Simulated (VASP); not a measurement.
All values below come from HSE06 screened hybrid, VASP's PBE PAW potentials (set 64) (plane waves; VASP).

A VASP calculation is set up with these files.

**INCAR**
```
AEXX = 0.25
ALGO = Normal
EDIFF = 1E-5
ENCUT = 400
GGA = PE
HFSCREEN = 0.2
ISIF = 0
ISMEAR = 0
ISPIN = 2
ISYM = 0
LASPH = .TRUE.
LCHARG = .FALSE.
LHFCALC = .TRUE.
LMAXMIX = 4
LORBIT = 10
LREAL = Auto
LWAVE = .FALSE.
MAGMOM = 72*0.0139
NELM = 50
NELMIN = 4
NUPDOWN = 1
PREC = Normal
PRECFOCK = Fast
SIGMA = 0.05
SYSTEM = Zn36NO35
```

**KPOINTS**
```
K-points
0
gamma
 1 1 1
```

POSCAR:
```
Zn36NO35
1.0
  4.9323206973  -8.5430314063   0.0000000000
  4.9323206973   8.5430314063   0.0000000000
  0.0000000000   0.0000000000  10.5847754337
Zn O N
36 35 1
Direct
  0.2239053515   0.1121637742   0.2506890099
  0.1111011606   0.2223679043   0.0014622667
  0.2215045569   0.1110487483   0.7514170197
  0.1109474470   0.2225530478   0.5002200052
  0.2238469394   0.4452797180   0.2505241455
  0.1110827005   0.5553863403   0.0010818542
  0.2220427225   0.4441419263   0.7508355348
  0.1121770638   0.5567437048   0.5014775813
  0.2221659887   0.7776687756   0.2507094632
  0.1109396358   0.8889147487   0.0015188014
  0.2222724542   0.7779088315   0.7511964753
  0.1111442035   0.8889187470   0.5011770306
  0.5548287952   0.1119569580   0.2507501268
  0.4451253040   0.2235095861   0.9993765552
  0.5560119598   0.1108667089   0.7513984494
  0.4471835138   0.2273562790   0.5027039903
  0.5560628949   0.4449509047   0.2559408071
  0.4447925278   0.5553170217   0.9991450646
  0.5560825237   0.4452168878   0.7482072566
  0.4445408458   0.5495463183   0.4992561662
  0.5546667925   0.7759125848   0.2505837284
  0.4447311143   0.8888913904   0.0014906940
  0.5554703182   0.7774308239   0.7505940167
  0.4444770555   0.8885639578   0.5012025972
  0.8887954156   0.1110392403   0.2509385165
  0.7777963089   0.2223337708   0.0015557279
  0.8886501279   0.1109537704   0.7508562950
  0.7781997417   0.2228609669   0.5001735451
  0.8884731231   0.4454385153   0.2505680401
  0.7773674443   0.5553809213   0.9989173160
  0.8890467222   0.4442457452   0.7508257520
  0.7722633001   0.5496992718   0.4993285815
  0.8881372440   0.7761212679   0.2506416706
  0.7775648163   0.8886680370   0.0013936671
  0.8888668277   0.7778313233   0.7506717835
  0.7768532120   0.8869657198   0.5005069775
  0.2232711312   0.1113937690   0.4410029908
  0.1113037295   0.2223175095   0.1913456223
  0.2217541222   0.1108936524   0.9407335441
  0.1107607917   0.2218931589   0.6899167875
  0.2205143483   0.4446744562   0.4404195540
  0.1113525414   0.5557185606   0.1906956131
  0.2216067254   0.4439622080   0.9402085353
  0.1114865795   0.5560475585   0.6907693969
  0.2228320902   0.7789392411   0.4405746218
  0.1112906721   0.8895774757   0.1914232061
  0.2223648256   0.7780639821   0.9408571791
  0.1113864309   0.8892317240   0.6902384729
  0.5546914547   0.1110623675   0.4410118658
  0.4447950491   0.2228515993   0.1882976501
  0.5557841983   0.1108503104   0.9407036463
  0.4434904803   0.2204177239   0.6921832882
  0.4443631620   0.5560021349   0.1873769875
  0.5557269944   0.4446196126   0.9377240378
  0.4433802405   0.5560264412   0.6909011681
  0.5539766900   0.7762718856   0.4409484336
  0.4449363129   0.8894088542   0.1913853179
  0.5558876403   0.7784713033   0.9400333652
  0.4444470446   0.8889904872   0.6903116613
  0.8880386869   0.1096093701   0.4407980592
  0.7776033800   0.2223960304   0.1914479802
  0.8887908640   0.1110110746   0.9406814790
  0.7776014583   0.2220077030   0.6899038192
  0.8915316550   0.4450243411   0.4404595830
  0.7787267221   0.5562089934   0.1872480401
  0.8891733962   0.4439514427   0.9401777602
  0.7796842989   0.5563283859   0.6908665281
  0.8891808691   0.7763595876   0.4410324945
  0.7776126602   0.8885343125   0.1913476520
  0.8893891243   0.7786565989   0.9400148453
  0.7776917716   0.8888066242   0.6899776810
  0.5559757046   0.4448642817   0.4398606193
```

POTCAR, in this order: Zn O N (PBE.64 set). Program: vasp_gam. Read from the step before: WAVECAR.

The resulting files:

OSZICAR:
```
       N       E                     dE             d eps       ncg     rms          rms(c)
DAV:   1    -0.407433885180E+03   -0.40743E+03   -0.24271E+01  1917   0.428E+01    0.106E+01
DAV:   2    -0.407314094853E+03    0.11979E+00   -0.11785E+01  1881   0.144E+01    0.367E+00
DAV:   3    -0.407352168472E+03   -0.38074E-01   -0.12682E+00  2022   0.444E+00    0.213E+00
DAV:   4    -0.407353492425E+03   -0.13240E-02   -0.17046E-01  1869   0.136E+00    0.122E+00
DAV:   5    -0.407346427950E+03    0.70645E-02   -0.30865E-02  1896   0.504E-01    0.695E-01
DAV:   6    -0.407344366265E+03    0.20617E-02   -0.66821E-03  1941   0.372E-01    0.418E-01
DAV:   7    -0.407343712639E+03    0.65363E-03   -0.32220E-03  1824   0.231E-01    0.251E-01
DAV:   8    -0.407343638005E+03    0.74634E-04   -0.15497E-03  1806   0.139E-01    0.154E-01
DAV:   9    -0.407343584246E+03    0.53759E-04   -0.37085E-04  1923   0.997E-02    0.906E-02
DAV:  10    -0.407343574336E+03    0.99100E-05   -0.23312E-04  1851   0.586E-02    0.568E-02
DAV:  11    -0.407343571469E+03    0.28676E-05   -0.91849E-05  1707   0.325E-02
   1 F= -.40734357E+03 E0= -.40734357E+03  d E =-.182462E-11  mag=     1.0000
```

**OUTCAR**
```
------------------------ aborting loop because EDIFF is reached ----------------------------------------
  volume of cell :      892.02
      direct lattice vectors                 reciprocal lattice vectors
     4.932320697 -8.543031406  0.000000000     0.101372159 -0.058527234  0.000000000
     4.932320697  8.543031406  0.000000000     0.101372159  0.058527234  0.000000000
     0.000000000  0.000000000 10.584775434     0.000000000  0.000000000  0.094475316
  FREE ENERGIE OF THE ION-ELECTRON SYSTEM (eV)
  ---------------------------------------------------
  free  energy   TOTEN  =      -407.3435714687 eV

  energy  without entropy=     -407.3435714687  energy(sigma->0) =     -407.34357147

  exchange ACFDT corr.  =         0.00000000  see jH, gK, PRB 81, 115126

 total charge

# of ion       s       p       d       tot
------------------------------------------
    1        0.407   0.448   9.923  10.778
    2        0.407   0.448   9.924  10.780
    3        0.409   0.452   9.925  10.786
    4        0.407   0.447   9.923  10.777
    5        0.407   0.448   9.923  10.778
    6        0.407   0.449   9.924  10.780
    7        0.408   0.451   9.925  10.785
    8        0.409   0.455   9.927  10.792
    9        0.408   0.449   9.924  10.781
   10        0.407   0.448   9.924  10.779
   11        0.407   0.449   9.924  10.780
   12        0.409   0.450   9.922  10.780
   13        0.407   0.448   9.923  10.778
   14        0.407   0.450   9.924  10.782
   15        0.408   0.452   9.925  10.785
   16        0.435   0.454   9.897  10.786
   17        0.442   0.481   9.904  10.827
   18        0.408   0.452   9.925  10.785
   19        0.407   0.448   9.923  10.778
   20        0.441   0.479   9.902  10.822
   21        0.407   0.448   9.923  10.778
   22        0.407   0.448   9.924  10.779
   23        0.408   0.451   9.925  10.784
   24        0.409   0.450   9.922  10.781
   25        0.407   0.448   9.924  10.780
   26        0.407   0.448   9.924  10.779
   27        0.407   0.447   9.924  10.777
   28        0.407   0.447   9.923  10.776
   29        0.407   0.448   9.923  10.778
   30        0.408   0.451   9.925  10.785
   31        0.408   0.451   9.925  10.785
   32        0.440   0.478   9.902  10.820
   33        0.407   0.448   9.923  10.778
   34        0.407   0.448   9.924  10.779
   35        0.408   0.451   9.925  10.784
   36        0.407   0.447   9.923  10.777
   37        1.574   3.484   0.000   5.058
   38        1.571   3.497   0.000   5.068
   39        1.571   3.498   0.000   5.069
   40        1.571   3.498   0.000   5.069
   41        1.571   3.500   0.000   5.071
   42        1.571   3.498   0.000   5.069
   43        1.571   3.499   0.000   5.070
   44        1.571   3.499   0.000   5.070
   45        1.571   3.499   0.000   5.070
   46        1.571   3.497   0.000   5.068
   47        1.571   3.497   0.000   5.068
   48        1.571   3.499   0.000   5.070
   49        1.574   3.485   0.000   5.059
   50        1.572   3.494   0.000   5.066
   51        1.571   3.499   0.000   5.070
   52        1.572   3.499   0.000   5.071
   53        1.571   3.498   0.000   5.069
   54        1.571   3.500   0.000   5.071
   55        1.572   3.497   0.000   5.069
   56        1.573   3.484   0.000   5.057
   57        1.571   3.497   0.000   5.068
   58        1.571   3.499   0.000   5.070
   59        1.571   3.499   0.000   5.070
   60        1.571   3.496   0.000   5.068
   61        1.571   3.497   0.000   5.068
   62        1.571   3.497   0.000   5.068
   63        1.571   3.498   0.000   5.069
   64        1.571   3.500   0.000   5.071
   65        1.571   3.497   0.000   5.069
   66        1.571   3.499   0.000   5.070
   67        1.572   3.497   0.000   5.069
   68        1.574   3.483   0.000   5.057
   69        1.571   3.497   0.000   5.068
   70        1.571   3.499   0.000   5.069
   71        1.571   3.498   0.000   5.069
   72        1.255   2.359   0.000   3.613
--------------------------------------------------
tot         71.055 141.001 357.172 569.227

 magnetization (x)

# of ion       s       p       d       tot
------------------------------------------
    1       -0.001  -0.001   0.001  -0.001
    2       -0.000   0.000   0.000   0.000
    3       -0.000   0.000   0.000   0.000
    4       -0.000  -0.001   0.001  -0.000
    5        0.000   0.000   0.000   0.000
    6       -0.000   0.000   0.000  -0.000
    7       -0.000   0.000   0.000   0.000
    8       -0.000  -0.000   0.000  -0.000
    9       -0.000  -0.000   0.000  -0.000
   10       -0.000  -0.000   0.000  -0.000
   11       -0.000  -0.000   0.000  -0.000
   12       -0.002   0.001   0.006   0.004
   13       -0.001  -0.001   0.001  -0.001
...
```
(Selected blocks of OUTCAR.)

The supercell is sampled at Γ alone, which is coarse: total energies, pressure and levels can be off, energies of defects by several tenths of an eV.

The cell is a supercell with a defect, built from ZnO (wurtzite): N_O. The cell's shape comes from a PBE relaxation.
